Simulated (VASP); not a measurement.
Data:

```
CELL_PARAMETERS angstrom
      7.89216     0.00000     0.00000
      0.00000     7.89216     0.00000
      0.00000     0.00000    11.83823
ATOMIC_POSITIONS crystal
  Sr 0.00114 0.00050 0.00634
  Sr 0.00189 0.99887 0.33217
  Sr 0.00091 0.99957 0.66015
  Sr 0.00110 0.50109 0.00070
  Sr 0.00396 0.50079 0.33202
  Sr 0.00101 0.49890 0.66562
  Sr 0.50071 0.00003 0.00039
  Sr 0.50085 0.99800 0.33245
  Sr 0.50057 0.99979 0.66553
  Sr 0.50092 0.50179 0.99815
  Sr 0.50037 0.49833 0.66651
  Ti 0.25945 0.26075 0.16486
  Ti 0.26283 0.24284 0.48922
  Ti 0.25228 0.25045 0.82541
  Ti 0.26430 0.75678 0.16898
  Ti 0.26469 0.73556 0.48935
  Ti 0.25481 0.75186 0.82784
  Ti 0.75365 0.26434 0.17016
  Ti 0.75691 0.23989 0.48956
  Ti 0.75463 0.24816 0.82932
  Ti 0.76190 0.76103 0.17112
  Ti 0.75734 0.73455 0.49208
  Ti 0.75628 0.75165 0.83087
  O  0.23677 0.99100 0.16709
  O  0.99331 0.23562 0.16631
  O  0.25028 0.25051 0.00364
  O  0.23975 0.00845 0.50451
  O  0.99428 0.25463 0.50620
  O  0.24102 0.24192 0.33113
  O  0.24861 0.99894 0.83626
  O  0.99871 0.25036 0.83585
  O  0.24804 0.25076 0.67314
  O  0.22546 0.50053 0.16250
  O  0.99074 0.74796 0.16515
  O  0.24772 0.74736 0.00211
  O  0.23173 0.50184 0.50965
  O  0.99152 0.76347 0.50267
  O  0.23630 0.75587 0.33541
  O  0.24901 0.50000 0.83637
  O  0.99791 0.74919 0.83508
  O  0.24790 0.74825 0.66943
  O  0.75123 0.99295 0.16186
  O  0.50054 0.22419 0.16084
  O  0.74797 0.25015 0.00011
  O  0.74965 0.01077 0.50629
  O  0.49637 0.24481 0.51353
  O  0.75503 0.24113 0.33094
  O  0.74808 0.00019 0.83416
  O  0.49837 0.25095 0.83528
  O  0.74868 0.25186 0.67391
  O  0.76069 0.49746 0.15693
  O  0.49741 0.75785 0.16034
  O  0.74461 0.74845 0.99654
  O  0.75654 0.50035 0.51143
  O  0.49648 0.77586 0.50657
  O  0.75294 0.75980 0.33517
  O  0.74743 0.49999 0.83400
  O  0.49640 0.74860 0.83513
  O  0.74522 0.75081 0.67064
```
Cell charge +2.

The numbers are results of PBE GGA, VASP's PBE PAW potentials (set 64) (plane waves; VASP), not measurements. Numerical set-up: PREC = Normal, LREAL = Auto, ISYM = 0, NELECT = 372.0, EDIFF = 1E-5, 400 eV cut-off, 1×1×1 Γ-centred mesh, Gaussian smearing of 0.050 eV, potentials Sr_sv Ti O. Starting moments (MAGMOM): 59*0.0339. The cell's moment is fixed (NUPDOWN = 2).

At this cut-off the stress carries a Pulay error, which pulls relaxed volumes low. The cell is charged, with a uniform compensating background. The supercell is sampled at Γ alone, which is coarse: total energies, pressure and levels can be off, energies of defects by several tenths of an eV.

Q: The ions are relaxed. Which structure does the run end with?

A: 
```
CELL_PARAMETERS angstrom
      7.89216     0.00000     0.00000
      0.00000     7.89216     0.00000
      0.00000     0.00000    11.83823
ATOMIC_POSITIONS crystal
  Sr 0.00901 0.00588 0.99953
  Sr 0.00636 0.99754 0.32900
  Sr 0.00738 0.00601 0.65658
  Sr 0.00863 0.50619 0.99684
  Sr 0.00723 0.50299 0.32678
  Sr 0.00625 0.50549 0.65875
  Sr 0.50462 0.00447 0.99713
  Sr 0.51012 0.99401 0.32670
  Sr 0.50790 0.00522 0.65918
  Sr 0.50529 0.50755 0.99817
  Sr 0.50932 0.50448 0.65544
  Ti 0.26574 0.26312 0.16210
  Ti 0.26608 0.25302 0.48391
  Ti 0.25890 0.25939 0.82335
  Ti 0.26600 0.75319 0.15901
  Ti 0.26524 0.74255 0.48547
  Ti 0.26015 0.75864 0.82218
  Ti 0.75435 0.26551 0.16071
  Ti 0.75733 0.25082 0.48409
  Ti 0.75939 0.25875 0.82482
  Ti 0.75990 0.75567 0.15695
  Ti 0.75618 0.74250 0.48529
  Ti 0.76027 0.75867 0.82333
  O  0.23173 0.99261 0.16832
  O  0.99244 0.23383 0.16581
  O  0.24775 0.24842 0.00564
  O  0.23747 0.00616 0.50541
  O  0.99501 0.25292 0.50980
  O  0.23630 0.24122 0.33184
  O  0.23560 0.99654 0.84104
  O  0.99571 0.23923 0.84434
  O  0.24911 0.25165 0.67071
  O  0.22655 0.49732 0.16812
  O  0.99491 0.73957 0.17258
  O  0.24868 0.74542 0.00396
  O  0.23125 0.50189 0.50590
  O  0.99491 0.76362 0.50901
  O  0.23750 0.75678 0.33480
  O  0.23505 0.49698 0.84130
  O  0.99618 0.73822 0.84102
  O  0.25019 0.74804 0.66911
  O  0.73949 0.99350 0.16770
  O  0.49715 0.22212 0.16800
  O  0.74254 0.25002 0.00455
  O  0.74572 0.00526 0.51166
  O  0.49894 0.24757 0.51036
  O  0.75866 0.23316 0.33198
  O  0.73486 0.99660 0.84187
  O  0.49466 0.23933 0.84372
  O  0.74618 0.25259 0.67289
  O  0.74079 0.49882 0.17397
  O  0.49887 0.74885 0.17433
  O  0.74620 0.74391 0.00234
  O  0.75206 0.50145 0.50925
  O  0.49892 0.77013 0.50747
  O  0.75859 0.76266 0.33446
  O  0.73469 0.49688 0.84271
  O  0.49498 0.73756 0.84235
  O  0.74391 0.74590 0.67132
```
Cell charge +2. The cell ends with 2.00 μB, on the first 30 sites -0.01 0.00 0.00 0.00 0.00 0.00 -0.01 0.00 0.00 0.00 0.00 -0.06 0.03 -0.05 -0.06 0.03 -0.04 -0.07 0.04 -0.05 -0.07 0.03 -0.04 0.18 0.20 0.11 -0.16 -0.15 0.02 0.13 μB.

Q: How much energy does the relaxation gain?

A: The energy (σ→0) changes by -23.9 meV/atom, in 43 ionic steps, of which only the first 25 are listed here.

```json
[
 {"step": "1", "E(σ→0) (eV)": "-467.1999", "max force (eV/Å)": "1.577", "pressure (GPa)": "-4.54", "volume (Å³)": "737.36"},
 {"step": "2", "E(σ→0) (eV)": "-467.6229", "max force (eV/Å)": "1.133", "pressure (GPa)": "-4.96", "volume (Å³)": "737.36"},
 {"step": "3", "E(σ→0) (eV)": "-467.6403", "max force (eV/Å)": "0.942", "pressure (GPa)": "-4.95", "volume (Å³)": "737.36"},
 {"step": "4", "E(σ→0) (eV)": "-468.0181", "max force (eV/Å)": "0.847", "pressure (GPa)": "-4.80", "volume (Å³)": "737.36"},
 {"step": "5", "E(σ→0) (eV)": "-468.0562", "max force (eV/Å)": "1.083", "pressure (GPa)": "-4.61", "volume (Å³)": "737.36"},
 {"step": "6", "E(σ→0) (eV)": "-468.2359", "max force (eV/Å)": "1.172", "pressure (GPa)": "-4.19", "volume (Å³)": "737.36"},
 {"step": "7", "E(σ→0) (eV)": "-468.2511", "max force (eV/Å)": "0.805", "pressure (GPa)": "-4.32", "volume (Å³)": "737.36"},
 {"step": "8", "E(σ→0) (eV)": "-468.3707", "max force (eV/Å)": "0.739", "pressure (GPa)": "-4.58", "volume (Å³)": "737.36"},
 {"step": "9", "E(σ→0) (eV)": "-468.3712", "max force (eV/Å)": "0.700", "pressure (GPa)": "-4.58", "volume (Å³)": "737.36"},
 {"step": "10", "E(σ→0) (eV)": "-468.4427", "max force (eV/Å)": "0.341", "pressure (GPa)": "-4.46", "volume (Å³)": "737.36"},
 {"step": "11", "E(σ→0) (eV)": "-468.4428", "max force (eV/Å)": "0.334", "pressure (GPa)": "-4.47", "volume (Å³)": "737.36"},
 {"step": "12", "E(σ→0) (eV)": "-468.4946", "max force (eV/Å)": "0.317", "pressure (GPa)": "-4.13", "volume (Å³)": "737.36"},
 {"step": "13", "E(σ→0) (eV)": "-468.4947", "max force (eV/Å)": "0.328", "pressure (GPa)": "-4.11", "volume (Å³)": "737.36"},
 {"step": "14", "E(σ→0) (eV)": "-468.5205", "max force (eV/Å)": "0.307", "pressure (GPa)": "-4.09", "volume (Å³)": "737.36"},
 {"step": "15", "E(σ→0) (eV)": "-468.5205", "max force (eV/Å)": "0.313", "pressure (GPa)": "-4.09", "volume (Å³)": "737.36"},
 {"step": "16", "E(σ→0) (eV)": "-468.5439", "max force (eV/Å)": "0.239", "pressure (GPa)": "-4.26", "volume (Å³)": "737.36"},
 {"step": "17", "E(σ→0) (eV)": "-468.5444", "max force (eV/Å)": "0.319", "pressure (GPa)": "-4.29", "volume (Å³)": "737.36"},
 {"step": "18", "E(σ→0) (eV)": "-468.5597", "max force (eV/Å)": "0.202", "pressure (GPa)": "-4.30", "volume (Å³)": "737.36"},
 {"step": "19", "E(σ→0) (eV)": "-468.5597", "max force (eV/Å)": "0.242", "pressure (GPa)": "-4.30", "volume (Å³)": "737.36"},
 {"step": "20", "E(σ→0) (eV)": "-468.5703", "max force (eV/Å)": "0.154", "pressure (GPa)": "-4.19", "volume (Å³)": "737.36"},
 {"step": "21", "E(σ→0) (eV)": "-468.5704", "max force (eV/Å)": "0.217", "pressure (GPa)": "-4.16", "volume (Å³)": "737.36"},
 {"step": "22", "E(σ→0) (eV)": "-468.5790", "max force (eV/Å)": "0.118", "pressure (GPa)": "-4.17", "volume (Å³)": "737.36"},
 {"step": "23", "E(σ→0) (eV)": "-468.5789", "max force (eV/Å)": "0.153", "pressure (GPa)": "-4.18", "volume (Å³)": "737.36"},
 {"step": "24", "E(σ→0) (eV)": "-468.5854", "max force (eV/Å)": "0.123", "pressure (GPa)": "-4.27", "volume (Å³)": "737.36"},
 {"step": "25", "E(σ→0) (eV)": "-468.5853", "max force (eV/Å)": "0.149", "pressure (GPa)": "-4.29", "volume (Å³)": "737.36"}
]
```

The cell is a supercell with a defect, built from SrTiO3 (cubic perovskite, the ideal cubic form; the compound distorts at low or room temperature): vac_Sr, charge +2. A Sr vacancy is an acceptor, so this positive charge state is an unusual one, with holes in the oxygen valence band.
